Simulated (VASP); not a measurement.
# CaTiS3 (P4mm) in VASP: further runs

Runs on CaTiS3. Level: LDA. Tasks: single point, relaxation of cell and atoms.

All numbers are computed with VASP 6.6.1; they aren't measurements. Logs are shortened: lines on timing, memory, paths and dates and some standing lists are left out, and cuts for length are marked.

## 1. The cell of the first run

Symmetry: P4mm, No. 99, tetragonal system. The conventional cell has a = 4.588 Å, b = 4.588 Å, c = 5.056 Å, α = 90.00°, β = 90.00°, γ = 90.00°. Ti (site symmetry 4mm) has 6 S at 2.17 to 2.89 Å within 2.9 Å. Within 3.7 Å of Ca (site symmetry 4mm) lie 8 S at 2.77 to 3.34 Å. Within 3.1 Å of S (site symmetry 2mm) lie 2 Ti at 2.35 Å and 2 Ca at 2.77 Å. S (site symmetry 4mm) has 2 Ti at 2.17 to 2.89 Å within 2.9 Å.

## 2. Single point, LDA

INCAR

```
SYSTEM = CaTiS3
PREC = Accurate
ENCUT = 520
EDIFF = 1E-6
ISMEAR = 0
SIGMA = 0.03
LREAL = .False.
LASPH = .True.
NELM = 100
ALGO = Normal
ISIF = 2
LWAVE = .False.
LCHARG = .False.
GGA = CA
NBANDS = 28
```

KPOINTS

```
regular mesh
0
Gamma
  6 6 4
  0 0 0
```

POSCAR

```
CaTiS3
1.0
    4.5878225690      0.0000000000      0.0000000000
    0.0000000000      4.5878225690      0.0000000000
    0.0000000000      0.0000000000      5.0564949775
Ti Ca S
1 1 3
Direct
    0.5000000000      0.5000000000      0.5769249353
    0.0000000000      0.0000000000      0.1634645965
    0.0000000000      0.5000000000      0.4720957305
    0.5000000000      0.0000000000      0.4720957305
    0.5000000000      0.5000000000      1.0056190171
```

Potentials or basis: VASP PAW LDA potentials, release 64 (Ti_sv, Ca_sv, S).

Started as:

```sh
$ cat potpaw_LDA.64/Ti_sv/POTCAR potpaw_LDA.64/Ca_sv/POTCAR potpaw_LDA.64/S/POTCAR > POTCAR
$ mpirun -np 1 vasp_std > vasp.out
```

OUTCAR:

```text
SYSTEM = CaTiS3
   PREC = Accurate
   ENCUT = 520
   EDIFF = 1E-6
   ISMEAR = 0
   LREAL = .False.
   LASPH = .True.
   NELM = 100
   ISIF = 2
   GGA = CA

 ion  position               nearest neighbor table
   1  0.500  0.500  0.577-   5 2.17   4 2.35   3 2.35   4 2.35   3 2.35
   2  0.000  0.000  0.163-   3 2.77   4 2.77   3 2.77   4 2.77
   3  0.000  0.500  0.472-   1 2.35   1 2.35   2 2.77   2 2.77
   4  0.500  0.000  0.472-   1 2.35   1 2.35   2 2.77   2 2.77
   5  0.500  0.500  0.006-   1 2.17

  LATTYP: Found a simple tetragonal cell.
 ALAT       =     4.5878225690
 C/A-ratio  =     1.1021557398

  Lattice vectors:

 A1 = (   4.5878225690,   0.0000000000,   0.0000000000)
 A2 = (   0.0000000000,   4.5878225690,   0.0000000000)
 A3 = (   0.0000000000,   0.0000000000,   5.0564949775)

Analysis of symmetry for initial positions (statically):
=====================================================================
 Subroutine PRICEL returns:
 Original cell was already a primitive cell.

 Routine SETGRP: Setting up the symmetry group for a
 simple tetragonal supercell.

 Subroutine GETGRP returns: Found  8 space group operations
 (whereof  8 operations were pure point group operations)
 out of a pool of 16 trial point group operations.

The static configuration has the point symmetry C_4v.

Analysis of symmetry for dynamics (positions and initial velocities):
=====================================================================
 Subroutine PRICEL returns:
 Original cell was already a primitive cell.

 Routine SETGRP: Setting up the symmetry group for a
 simple tetragonal supercell.

 Subroutine GETGRP returns: Found  8 space group operations
 (whereof  8 operations were pure point group operations)
 out of a pool of 16 trial point group operations.

The dynamic configuration has the point symmetry C_4v.

 Subroutine INISYM returns: Found  8 space group operations
 (whereof  8 operations are pure point group operations),
 and found     1 'primitive' translations

----------------------------------------------------------------------------------------

                                     Primitive cell

  volume of cell :     106.4297

  direct lattice vectors                    reciprocal lattice vectors
     4.587822569  0.000000000  0.000000000     0.217968325  0.000000000  0.000000000
     0.000000000  4.587822569  0.000000000     0.000000000  0.217968325  0.000000000
     0.000000000  0.000000000  5.056494977     0.000000000  0.000000000  0.197765449

  length of vectors
     4.587822569  4.587822569  5.056494977     0.217968325  0.217968325  0.197765449

  position of ions in fractional coordinates (direct lattice)
     0.500000000  0.500000000  0.576924935
     0.000000000  0.000000000  0.163464596
     0.000000000  0.500000000  0.472095731
     0.500000000  0.000000000  0.472095731
     0.500000000  0.500000000  0.005619017

  ion indices of the primitive-cell ions
   primitive index   ion index
                 1           1
                 2           2
                 3           3
                 4           4
                 5           5

----------------------------------------------------------------------------------------

 KPOINTS: regular mesh

Automatic generation of k-mesh.
 Grid dimensions read from file:
 generate k-points for:    6    6    4

 Generating k-lattice:

  Cartesian coordinates                     Fractional coordinates (reciprocal lattice)
     0.036328054  0.000000000  0.000000000     0.166666667  0.000000000  0.000000000
     0.000000000  0.036328054  0.000000000     0.000000000  0.166666667  0.000000000
     0.000000000  0.000000000  0.049441362     0.000000000  0.000000000  0.250000000

  Length of vectors
     0.036328054  0.036328054  0.049441362

  Shift w.r.t. Gamma in fractional coordinates (k-lattice)
     0.000000000  0.000000000  0.000000000

 Subroutine IBZKPT returns following result:
 ===========================================

 Found     30 irreducible k-points:

 Following reciprocal coordinates:
            Coordinates               Weight
  0.000000  0.000000  0.000000      1.000000
  0.166667  0.000000  0.000000      4.000000
  0.333333  0.000000  0.000000      4.000000
  0.500000  0.000000  0.000000      2.000000
  0.166667  0.166667  0.000000      4.000000
  0.333333  0.166667  0.000000      8.000000
[... 16 lines left out ...]
  0.333333  0.000000  0.500000      4.000000
  0.500000  0.000000  0.500000      2.000000
 [... further k-points ...]
   k-points           NKPTS =     30   k-points in BZ     NKDIM =     30   number of bands    NBANDS=     28
   number of dos      NEDOS =    301   number of ions     NIONS =      5
   total plane-waves  NPLWV =  51840
   dimension x,y,z NGX =    36 NGY =   36 NGZ =   40
   dimension x,y,z NGXF=    72 NGYF=   72 NGZF=   80
   ions per type =               1   1   3
   NGX,Y,Z   is equivalent  to a cutoff of  13.05, 13.05, 13.15 a.u.
   NGXF,Y,Z  is equivalent  to a cutoff of  26.09, 26.09, 26.30 a.u.
 SYSTEM =  CaTiS3
   PREC   = accura    normal or accurate (medium, high low for compatibility)
   ISTART =      0    job   : 0-new  1-cont  2-samecut
   ICHARG =      2    charge: 1-file 2-atom 10-const
   ISPIN  =      1    spin polarized calculation?
   LNONCOLLINEAR =      F non collinear calculations
   LSORBIT =      F    spin-orbit coupling
   LASPH  =      T    aspherical Exc in radial PAW
   ENCUT  =  520.0 eV  38.22 Ry    6.18 a.u.   8.53  8.53  9.40*2*pi/ulx,y,z
   NELM   =    100;   NELMIN=  2; NELMDL= -5     # of ELM steps
   EDIFF  = 0.1E-05   stopping-criterion for ELM
   LREAL  =      F    real-space projection
   EDIFFG = 0.1E-04   stopping-criterion for IOM
   NSW    =      0    number of steps for IOM
   IBRION =     -1    ionic relax: 0-MD 1-quasi-New 2-CG
   NFREE  =      0    steps in history (QN), initial steepest desc. (CG)
   ISIF   =      2    stress and relaxation
   ISYM   =      2    0-nonsym 1-usesym 2-fastsym
   POTIM  = 0.5000    time-step for ionic-motion
   TEBEG  =    0.0;   TEEND  =   0.0 temperature during run
   PSTRESS=    0.0 pullay stress
   NELECT =      40.0000    total number of electrons
   NUPDOWN=      -1.0000    fix difference up-down
   EMIN   =  10.00;   EMAX   =-10.00  energy-range for DOS
   EFERMI =   0.00;   METHOD = LEGACY
   ISMEAR =     0;   SIGMA  =   0.03  broadening in eV -4-tet -1-fermi 0-gaus
   EFERMI_NEDOS =   21; number of points for ismear=-14 and -15
   IALGO  =     38    algorithm
   IMIX   =      4    mixing-type and parameters
     AMIX     =   0.40;   BMIX     =  1.00
     AMIX_MAG =   1.60;   BMIX_MAG =  1.00
  volume/ion in A,a.u.               =      21.29       143.64
  Fermi-wavevector in a.u.,A,eV,Ry     =   1.181428  2.232575 18.990630  1.395772
  Thomas-Fermi vector in A             =   2.317702
   LORBIT       =      0    0 simple, 1 ext, 2 COOP (PROOUT), +10 PAW based schemes
   GGA     = CA    functional components
   LHFCALC =     F    Hartree Fock is set to
   AEXX    =    0.0000 exact exchange contribution
   IVDW    =     0    specifies the selected vdW correction
   LEPSILON=     F    determine dielectric tensor
   LRPA    =     F    only Hartree local field effects (RPA)
 non-spin polarized calculation
 Gauss-broadening in eV      SIGMA  =   0.03
  energy-cutoff  :      520.00
  volume of cell :      106.43
 maximum number of plane-waves:      2899
 NGX is ok and might be reduce to    36
   NGX = 17   NGY = 17   NGZ = 19

 number of electron      40.0000002 magnetization

 Free energy of the ion-electron system (eV)
  ---------------------------------------------------
  ext. energy  EPLUGINS =         0.00000000
  ---------------------------------------------------
  free energy    TOTEN  =       -32.21578518 eV

  energy without entropy =      -32.21528329  energy(sigma->0) =      -32.21553424

 E-fermi :   4.3692     XC(G=0):  -9.8768

 val. band max:        4.3688798643   @ k =   0.5000   0.5000   0.5000
 cond. band min:       4.3957012506   @ k =   0.0000   0.0000   0.2500
 fundamental gap:      0.0268213863
 Fermi energy:         4.3692210639

 k-point     1 :       0.0000    0.0000    0.0000
  band No.  band energies     occupation
      1     -52.3134      2.00000
      2     -35.7414      2.00000
      3     -28.9832      2.00000
      4     -28.9751      2.00000
      5     -28.9751      2.00000
      6     -17.1200      2.00000
[... 20 lines left out ...]
     27       8.2384      0.00000
     28       8.2630      0.00000

 k-point     2 :       0.1667    0.0000    0.0000
  band No.  band energies     occupation
      1     -52.3133      2.00000
      2     -35.7412      2.00000
      3     -28.9831      2.00000
      4     -28.9772      2.00000
      5     -28.9750      2.00000
      6     -17.1186      2.00000
[... 20 lines left out ...]
     27       7.9902      0.00000
     28       8.4343      0.00000

 k-point     3 :       0.3333    0.0000    0.0000
  band No.  band energies     occupation
      1     -52.3132      2.00000
      2     -35.7408      2.00000
      3     -28.9830      2.00000
      4     -28.9814      2.00000
      5     -28.9749      2.00000
      6     -17.1154      2.00000
[... 20 lines left out ...]
     27       8.1252      0.00000
     28       8.7621      0.00000

 k-point     4 :       0.5000    0.0000    0.0000
  band No.  band energies     occupation
      1     -52.3132      2.00000
      2     -35.7406      2.00000
      3     -28.9838      2.00000
      4     -28.9827      2.00000
      5     -28.9748      2.00000
      6     -17.1135      2.00000
[... 578 lines left out ...]
     27       8.6025      0.00000
     28       8.9256      0.00000

 k-point    23 :       0.3333    0.0000    0.5000
  band No.  band energies     occupation
      1     -52.3132      2.00000
      2     -35.7407      2.00000
      3     -28.9855      2.00000
      4     -28.9815      2.00000
      5     -28.9748      2.00000
      6     -17.1213      2.00000
[... 20 lines left out ...]
     27       8.8340      0.00000
     28       8.9081      0.00000

 k-point    24 :       0.5000    0.0000    0.5000
  band No.  band energies     occupation
      1     -52.3131      2.00000
      2     -35.7405      2.00000
      3     -28.9853      2.00000
      4     -28.9837      2.00000
      5     -28.9748      2.00000
      6     -17.1191      2.00000
[... 20 lines left out ...]
     27       8.5686      0.00000
     28       8.7062      0.00000

 [... further k-points ...]

------------------------ aborting loop because EDIFF is reached ----------------------------------------

  FORCE on cell =-STRESS in cart. coord.  units (eV):
  Direction    XX          YY          ZZ          XY          YZ          ZX
  --------------------------------------------------------------------------------------
  -------------------------------------------------------------------------------------
  Total        0.0700521      0.0700521      0.0826727      0.0000000      0.0000000      0.0000000
  in kB        1.0545539      1.0545539      1.2445429      0.0000000      0.0000000      0.0000000
  external PRESSURE =       1.1178835 kB  Pullay stress =       0.0000000 kB

 VOLUME and BASIS-vectors are now :
 -----------------------------------------------------------------------------
  energy-cutoff  :      520.00
  volume of cell :      106.43
      direct lattice vectors                 reciprocal lattice vectors
     4.587822569  0.000000000  0.000000000     0.217968325  0.000000000  0.000000000
     0.000000000  4.587822569  0.000000000     0.000000000  0.217968325  0.000000000
     0.000000000  0.000000000  5.056494977     0.000000000  0.000000000  0.197765449

 POSITION                                       TOTAL-FORCE (eV/Angst)
 -----------------------------------------------------------------------------------
      2.29391      2.29391      2.91722        -0.000000      0.000000     -0.016980
      0.00000      0.00000      0.82656        -0.000000     -0.000000     -0.032697
      0.00000      2.29391      2.38715        -0.000000     -0.000000      0.014968
      2.29391      0.00000      2.38715         0.000000     -0.000000      0.014968
      2.29391      2.29391      0.02841        -0.000000     -0.000000      0.019740
 -----------------------------------------------------------------------------------
    total drift:                                0.000000      0.000000     -0.000139

  FREE ENERGIE OF THE ION-ELECTRON SYSTEM (eV)
  ---------------------------------------------------
  free  energy   TOTEN  =       -32.2157851826 eV

  energy  without entropy=      -32.2152832883  energy(sigma->0) =      -32.21553424
```

Wall time 76 s (1 thread of Intel Xeon Platinum 8259CL at 2.50GHz (Skylake/Cascade Lake), shared host); peak memory 0.24 GiB.

Results:

```yaml
Free_energy: -32.2158 eV
Pressure: 0.1 GPa
Largest_force: 0.033 eV/Å
Band_gap_on_the_k_mesh: zero (bands 20 and 21 overlap by 0.01 eV)
```

Forces in eV/Å, atoms in the order of the input:
```
Ti   0.000  0.000 -0.017
Ca   0.000  0.000 -0.033
S    0.000  0.000  0.015
S    0.000  0.000  0.015
S    0.000  0.000  0.020
```

Levels at points of the mesh, in eV from the Fermi level:
```tsv
k point	band 17	band 18	band 19	band 20	band 21	band 22	band 23	band 24
(0.00, 0.00, 0.00)	-1.88	-1.13	-0.89	-0.89	-0.01	1.73	1.73	1.86
(0.50, 0.00, 0.00)	-2.75	-2.24	-1.76	-1.29	1.63	1.66	1.69	1.78
(0.50, 0.50, 0.00)	-2.34	-2.34	-2.32	-0.04	1.14	1.67	1.67	1.84
(0.00, 0.00, 0.50)	-2.36	-2.36	-0.60	-0.60	0.06	2.06	2.06	2.34
(0.50, 0.00, 0.50)	-2.35	-2.13	-1.82	-0.07	1.32	1.69	1.91	2.80
(0.50, 0.50, 0.50)	-3.07	-0.15	-0.15	0.00	1.50	1.50	1.52	3.06
```

## 3. Relaxation of cell and atoms, LDA

This run uses another cell than the first one, of 19.42 Å³/atom.

INCAR

```
SYSTEM = CaTiS3
PREC = Accurate
ENCUT = 600
EDIFF = 1E-7
ISMEAR = 0
SIGMA = 0.03
LREAL = .FALSE.
LASPH = .TRUE.
NELM = 80
ALGO = Normal
ISIF = 3
LWAVE = .FALSE.
LCHARG = .FALSE.
IBRION = 2
NSW = 80
EDIFFG = -0.02
```

KPOINTS

```
Automatic mesh
0
G
  6 6 4
  0 0 0
```

POSCAR

```
CaTiS3
1.0
    4.4458324837      0.0000000000      0.0000000000
    0.0000000000      4.4458324837      0.0000000000
    0.0000000000      0.0000000000      4.9114791847
Ti Ca S
1 1 3
Direct
    0.5000000000      0.5000000000      0.5825144400
    0.0000000000      0.0000000000      0.1235879500
    0.0000000000      0.5000000000      0.4941576500
    0.5000000000      0.0000000000      0.4941576500
    0.5000000000      0.5000000000      0.9957823200
```

Potentials or basis: VASP PAW LDA potentials, release 64 (Ti_sv, Ca_sv, S).

Started as:

```sh
$ cat potpaw_LDA.64/Ti_sv/POTCAR potpaw_LDA.64/Ca_sv/POTCAR potpaw_LDA.64/S/POTCAR > POTCAR
$ mpirun -np 1 vasp_std > vasp.out
```

It took 16 min on 1 thread of Intel Xeon Platinum 8259CL at 2.50GHz (Skylake/Cascade Lake), shared host; peak memory 0.26 GiB.

The run converged. Its results:

```yaml
Free_energy: -32.2175 eV
Relaxed_volume: 20.95 Å³/atom
Relaxed_cell: a = 4.633 Å, b = 4.633 Å, c = 4.879 Å, α = 90.00°, β = 90.00°, γ = 90.00°
Space_group_after_relaxing_to_0.1_Å: P4mm (No. 99)
Energy_gained_by_relaxing: 87.3 meV/atom
Ionic_steps: 22
Pressure_after_relaxing: 0.0 GPa
Largest_force_after_relaxing: 0.010 eV/Å
Band_gap_on_the_k_mesh: zero (bands 20 and 21 overlap by 0.17 eV)
```

Forces on the atoms (eV/Å):
```
Ti   0.000  0.000 -0.007
Ca   0.000  0.000  0.000
S    0.000  0.000 -0.002
S    0.000  0.000 -0.002
S    0.000  0.000  0.010
```

Stress tensor (GPa, compression positive):
```
-0.05  0.00  0.00
 0.00 -0.05  0.00
 0.00  0.00  0.06
```

Step by step:
| step | energy change (eV) | largest force (eV/Å) | pressure (GPa) | volume (Å³) |
| --- | --- | --- | --- | --- |
| 1 | 0.0000 | 3.4717 | 8.93 | 97.08 |
| 2 | -0.0019 | 1.4083 | -6.49 | 113.07 |
| 3 | -0.3531 | 0.3900 | -0.04 | 103.96 |
| 4 | -0.3537 | 0.3859 | 0.18 | 103.73 |
| 5 | -0.3537 | 0.3834 | 0.31 | 103.60 |
| 6 | -0.3843 | 0.3703 | -0.40 | 104.44 |
| 7 | -0.3995 | 0.3463 | -1.28 | 105.70 |
| 8 | -0.4190 | 0.2214 | -0.24 | 104.32 |
| 9 | -0.4236 | 0.2814 | 0.66 | 103.19 |
| 10 | -0.4278 | 0.2395 | 0.02 | 103.76 |
| 11 | -0.4281 | 0.1565 | 0.14 | 103.65 |
| 12 | -0.4300 | 0.1336 | -0.04 | 103.99 |
| 13 | -0.4319 | 0.0955 | -0.50 | 104.82 |
| 14 | -0.4331 | 0.0899 | -0.36 | 104.72 |
| 15 | -0.4350 | 0.1272 | 0.07 | 104.44 |
| 16 | -0.4350 | 0.1335 | 0.14 | 104.39 |
| 17 | -0.4360 | 0.0495 | 0.11 | 104.44 |
| 18 | -0.4362 | 0.0447 | 0.09 | 104.48 |
| 19 | -0.4362 | 0.0524 | 0.09 | 104.49 |
| 20 | -0.4364 | 0.0445 | 0.02 | 104.60 |
| 21 | -0.4365 | 0.0298 | -0.12 | 104.81 |
| 22 | -0.4366 | 0.0103 | -0.01 | 104.73 |

Final structure:
```xyz
5
Lattice="4.6330 0.0000 0.0000 0.0000 4.6330 0.0000 0.0000 0.0000 4.8792" Properties=species:S:1:pos:R:3 pbc="T T T"
Ti    2.3165    2.3165    2.7540
Ca    0.0000    0.0000    0.7739
S     0.0000    2.3165    2.3299
S     2.3165    0.0000    2.3299
S     2.3165    2.3165    0.0591
```

Levels at points of the mesh, in eV from the Fermi level:
| k point | band 18 | band 19 | band 20 | band 21 | band 22 | band 23 |
| --- | --- | --- | --- | --- | --- | --- |
| (0.00, 0.00, 0.00) | -0.99 | -0.99 | -0.95 | -0.16 | 1.23 | 1.23 |
| (0.50, 0.00, 0.00) | -2.28 | -1.60 | -1.15 | 1.17 | 1.58 | 1.71 |
| (0.50, 0.50, 0.00) | -2.44 | -2.44 | -0.26 | 1.42 | 1.63 | 1.63 |
| (0.00, 0.00, 0.50) | -2.42 | -0.76 | -0.76 | -0.08 | 1.94 | 1.94 |
| (0.50, 0.00, 0.50) | -2.24 | -2.02 | 0.01 | 1.42 | 1.63 | 1.83 |
| (0.50, 0.50, 0.50) | -0.20 | -0.03 | -0.03 | 1.56 | 1.59 | 1.59 |

The gap in the log of VASP goes by the Fermi energy; the results here count the filled bands.